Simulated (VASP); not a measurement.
OSZICAR of a VASP run on Pb (fcc):

OSZICAR:
```
       N       E                     dE             d eps       ncg     rms          rms(c)
DAV:   1     0.949266901967E+02    0.94927E+02   -0.64355E+03  4821   0.123E+03
DAV:   2     0.735074795067E+00   -0.94192E+02   -0.92437E+02  4905   0.299E+02
DAV:   3    -0.347288959700E+01   -0.42080E+01   -0.41934E+01  5525   0.765E+01
DAV:   4    -0.356725420102E+01   -0.94365E-01   -0.94347E-01  5698   0.126E+01
DAV:   5    -0.357116873475E+01   -0.39145E-02   -0.39145E-02  6070   0.225E+00    0.517E-01
DAV:   6    -0.357071744338E+01    0.45129E-03   -0.19338E-03  6397   0.435E-01    0.499E-01
DAV:   7    -0.357010632202E+01    0.61112E-03   -0.66392E-05  5715   0.129E-01    0.482E-01
DAV:   8    -0.356952593600E+01    0.58039E-03   -0.35329E-05  5658   0.112E-01    0.465E-01
DAV:   9    -0.356897755137E+01    0.54838E-03   -0.31597E-05  5616   0.107E-01    0.448E-01
DAV:  10    -0.356845964134E+01    0.51791E-03   -0.29293E-05  5619   0.103E-01    0.433E-01
DAV:  11    -0.356797066658E+01    0.48897E-03   -0.27257E-05  5595   0.997E-02    0.418E-01
DAV:  12    -0.356750914628E+01    0.46152E-03   -0.25381E-05  5583   0.962E-02    0.404E-01
DAV:  13    -0.356707365921E+01    0.43549E-03   -0.23639E-05  5592   0.929E-02    0.390E-01
DAV:  14    -0.356666284580E+01    0.41081E-03   -0.22030E-05  5559   0.896E-02    0.377E-01
DAV:  15    -0.356627540360E+01    0.38744E-03   -0.20531E-05  5574   0.865E-02    0.365E-01
DAV:  16    -0.356591008477E+01    0.36532E-03   -0.19144E-05  5553   0.835E-02    0.353E-01
DAV:  17    -0.356556570449E+01    0.34438E-03   -0.17851E-05  5550   0.806E-02    0.341E-01
DAV:  18    -0.356524112649E+01    0.32458E-03   -0.16655E-05  5523   0.778E-02    0.330E-01
DAV:  19    -0.356493527173E+01    0.30585E-03   -0.15538E-05  5535   0.752E-02    0.320E-01
DAV:  20    -0.356464711242E+01    0.28816E-03   -0.14504E-05  5508   0.726E-02    0.310E-01
DAV:  21    -0.356437567063E+01    0.27144E-03   -0.13540E-05  5514   0.701E-02    0.300E-01
DAV:  22    -0.356412001691E+01    0.25565E-03   -0.12645E-05  5496   0.677E-02    0.291E-01
DAV:  23    -0.356387926677E+01    0.24075E-03   -0.11810E-05  5493   0.654E-02    0.282E-01
DAV:  24    -0.356365258474E+01    0.22668E-03   -0.11035E-05  5424   0.631E-02    0.273E-01
DAV:  25    -0.356343917596E+01    0.21341E-03   -0.10312E-05  5319   0.610E-02    0.265E-01
DAV:  26    -0.356323828621E+01    0.20089E-03   -0.96400E-06  5250   0.589E-02    0.257E-01
DAV:  27    -0.356304920182E+01    0.18908E-03   -0.90125E-06  5082   0.569E-02    0.249E-01
DAV:  28    -0.356287124812E+01    0.17795E-03   -0.84294E-06  4983   0.550E-02    0.242E-01
DAV:  29    -0.356270378532E+01    0.16746E-03   -0.78845E-06  4920   0.531E-02    0.235E-01
DAV:  30    -0.356254620968E+01    0.15758E-03   -0.73778E-06  4902   0.513E-02    0.228E-01
DAV:  31    -0.356239794771E+01    0.14826E-03   -0.69042E-06  4860   0.496E-02    0.222E-01
DAV:  32    -0.356225846011E+01    0.13949E-03   -0.64634E-06  4866   0.479E-02    0.215E-01
DAV:  33    -0.356212723613E+01    0.13122E-03   -0.60513E-06  4860   0.463E-02    0.209E-01
DAV:  34    -0.356200379512E+01    0.12344E-03   -0.56675E-06  4848   0.448E-02    0.203E-01
DAV:  35    -0.356188768017E+01    0.11611E-03   -0.53086E-06  4830   0.433E-02    0.198E-01
DAV:  36    -0.356177846194E+01    0.10922E-03   -0.49741E-06  4839   0.418E-02    0.192E-01
DAV:  37    -0.356167573754E+01    0.10272E-03   -0.46611E-06  4815   0.405E-02    0.187E-01
DAV:  38    -0.356157912176E+01    0.96616E-04   -0.43693E-06  4836   0.391E-02    0.182E-01
DAV:  39    -0.356148825619E+01    0.90866E-04   -0.40962E-06  4788   0.378E-02    0.177E-01
DAV:  40    -0.356140280097E+01    0.85455E-04   -0.38414E-06  4809   0.366E-02    0.172E-01
DAV:  41    -0.356132243703E+01    0.80364E-04   -0.36028E-06  4710   0.354E-02    0.167E-01
DAV:  42    -0.356124686122E+01    0.75576E-04   -0.33801E-06  4626   0.342E-02    0.163E-01
DAV:  43    -0.356117578986E+01    0.71071E-04   -0.31715E-06  4584   0.331E-02    0.159E-01
DAV:  44    -0.356110895438E+01    0.66835E-04   -0.29580E-06  4555   0.320E-02    0.155E-01
DAV:  45    -0.356104609655E+01    0.62858E-04   -0.27828E-06  4074   0.307E-02    0.150E-01
DAV:  46    -0.356098697723E+01    0.59119E-04   -0.27330E-06  3881   0.292E-02    0.147E-01
DAV:  47    -0.356093137700E+01    0.55600E-04   -0.25836E-06  3875   0.281E-02    0.143E-01
DAV:  48    -0.356087908078E+01    0.52296E-04   -0.24211E-06  3181   0.266E-02    0.139E-01
DAV:  49    -0.356082989335E+01    0.49187E-04   -0.23486E-06  3145   0.247E-02    0.136E-01
DAV:  50    -0.356078364141E+01    0.46252E-04   -0.21336E-06  2934   0.227E-02    0.132E-01
DAV:  51    -0.356074015461E+01    0.43487E-04   -0.20541E-06  2724   0.204E-02    0.129E-01
DAV:  52    -0.356069927848E+01    0.40876E-04   -0.18916E-06  2697   0.186E-02    0.125E-01
DAV:  53    -0.356066085298E+01    0.38425E-04   -0.17525E-06  2679   0.172E-02    0.122E-01
DAV:  54    -0.356062472574E+01    0.36127E-04   -0.16197E-06  2613   0.163E-02    0.119E-01
DAV:  55    -0.356059075479E+01    0.33971E-04   -0.15069E-06  2583   0.156E-02    0.116E-01
DAV:  56    -0.356055880938E+01    0.31945E-04   -0.14109E-06  2616   0.151E-02    0.113E-01
DAV:  57    -0.356052876517E+01    0.30044E-04   -0.13269E-06  2550   0.146E-02    0.110E-01
DAV:  58    -0.356050051169E+01    0.28253E-04   -0.12497E-06  2523   0.142E-02    0.108E-01
DAV:  59    -0.356047393848E+01    0.26573E-04   -0.11780E-06  2568   0.138E-02    0.105E-01
DAV:  60    -0.356044894737E+01    0.24991E-04   -0.11097E-06  2511   0.134E-02    0.102E-01
DAV:  61    -0.356042544361E+01    0.23504E-04   -0.10464E-06  2493   0.129E-02    0.999E-02
DAV:  62    -0.356040333707E+01    0.22107E-04   -0.98557E-07  2541   0.126E-02    0.975E-02
DAV:  63    -0.356038254530E+01    0.20792E-04   -0.92987E-07  2457   0.122E-02    0.951E-02
DAV:  64    -0.356036298923E+01    0.19556E-04   -0.87587E-07  2457   0.118E-02    0.928E-02
DAV:  65    -0.356034459586E+01    0.18393E-04   -0.82680E-07  2466   0.115E-02    0.905E-02
DAV:  66    -0.356032729502E+01    0.17301E-04   -0.77884E-07  2463   0.111E-02    0.883E-02
DAV:  67    -0.356031102156E+01    0.16273E-04   -0.73547E-07  2454   0.108E-02    0.862E-02
DAV:  68    -0.356029571422E+01    0.15307E-04   -0.69284E-07  2427   0.105E-02    0.841E-02
DAV:  69    -0.356028131593E+01    0.14398E-04   -0.65447E-07  2439   0.101E-02    0.820E-02
DAV:  70    -0.356026777182E+01    0.13544E-04   -0.61659E-07  2427   0.984E-03    0.801E-02
DAV:  71    -0.356025502991E+01    0.12742E-04   -0.58266E-07  2403   0.955E-03    0.781E-02
DAV:  72    -0.356024304424E+01    0.11986E-04   -0.54901E-07  2400   0.927E-03    0.762E-02
DAV:  73    -0.356023176959E+01    0.11275E-04   -0.51898E-07  2424   0.900E-03    0.744E-02
DAV:  74    -0.356022116232E+01    0.10607E-04   -0.48909E-07  2418   0.873E-03    0.726E-02
DAV:  75    -0.356021118424E+01    0.99781E-05   -0.46251E-07  2409   0.848E-03    0.709E-02
DAV:  76    -0.356020179676E+01    0.93875E-05   -0.43595E-07  2382   0.823E-03    0.692E-02
DAV:  77    -0.356019296501E+01    0.88318E-05   -0.41240E-07  2394   0.799E-03    0.675E-02
DAV:  78    -0.356018465609E+01    0.83089E-05   -0.38880E-07  2421   0.776E-03    0.659E-02
DAV:  79    -0.356017683845E+01    0.78176E-05   -0.36792E-07  2409   0.753E-03    0.643E-02
DAV:  80    -0.356016948419E+01    0.73543E-05   -0.34695E-07  2394   0.731E-03    0.628E-02
DAV:  81    -0.356016256423E+01    0.69200E-05   -0.32842E-07  2376   0.710E-03    0.613E-02
DAV:  82    -0.356015605301E+01    0.65112E-05   -0.30977E-07  2397   0.690E-03    0.598E-02
DAV:  83    -0.356014992726E+01    0.61258E-05   -0.29334E-07  2388   0.670E-03    0.584E-02
DAV:  84    -0.356014416289E+01    0.57644E-05   -0.27674E-07  2391   0.651E-03    0.570E-02
DAV:  85    -0.356013874036E+01    0.54225E-05   -0.26214E-07  2379   0.632E-03    0.557E-02
DAV:  86    -0.356013363747E+01    0.51029E-05   -0.24736E-07  2385   0.614E-03    0.543E-02
DAV:  87    -0.356012883701E+01    0.48005E-05   -0.23440E-07  2379   0.597E-03    0.531E-02
DAV:  88    -0.356012431870E+01    0.45183E-05   -0.22123E-07  2382   0.580E-03    0.518E-02
DAV:  89    -0.356012006799E+01    0.42507E-05   -0.20971E-07  2385   0.564E-03    0.506E-02
DAV:  90    -0.356011606836E+01    0.39996E-05   -0.19796E-07  2385   0.548E-03    0.494E-02
DAV:  91    -0.356011230512E+01    0.37632E-05   -0.18772E-07  2376   0.533E-03    0.482E-02
DAV:  92    -0.356010876489E+01    0.35402E-05   -0.17723E-07  2388   0.518E-03    0.471E-02
DAV:  93    -0.356010543242E+01    0.33325E-05   -0.16812E-07  2400   0.504E-03    0.459E-02
DAV:  94    -0.356010229732E+01    0.31351E-05   -0.15876E-07  2385   0.490E-03    0.448E-02
DAV:  95    -0.356009934741E+01    0.29499E-05   -0.15066E-07  2376   0.476E-03    0.438E-02
DAV:  96    -0.356009657206E+01    0.27754E-05   -0.14228E-07  2385   0.463E-03    0.428E-02
DAV:  97    -0.356009396035E+01    0.26117E-05   -0.13507E-07  2379   0.450E-03    0.417E-02
DAV:  98    -0.356009150256E+01    0.24578E-05   -0.12758E-07  2376   0.438E-03    0.408E-02
DAV:  99    -0.356008919063E+01    0.23119E-05   -0.12116E-07  2382   0.426E-03    0.398E-02
DAV: 100    -0.356008701597E+01    0.21747E-05   -0.11446E-07  2376   0.414E-03
   1 F= -.35600870E+01 E0= -.35601481E+01  d E =0.183112E-03
```

Which electronic solver shows in the log?

It is blocked Davidson (ALGO = Normal, or the opening steps of other solvers). The INCAR had ALGO = Normal.

Can the final energy be trusted as converged?

The run did not converge; its last values are not results. It stopped with EDIFF = 1E-6, NELM = 100 (PBE GGA, plane waves, VASP's PBE PAW potentials (set 64)).

The crystal is fcc Pb with its one-atom cell strained to face-centred orthorhombic (Fmmm). The cell was not relaxed at this level. The run is one of a series of settings (AMIX = 0.05, BMIX = 3.0, IMIX = 1 against the base run), some of them coarse on purpose.
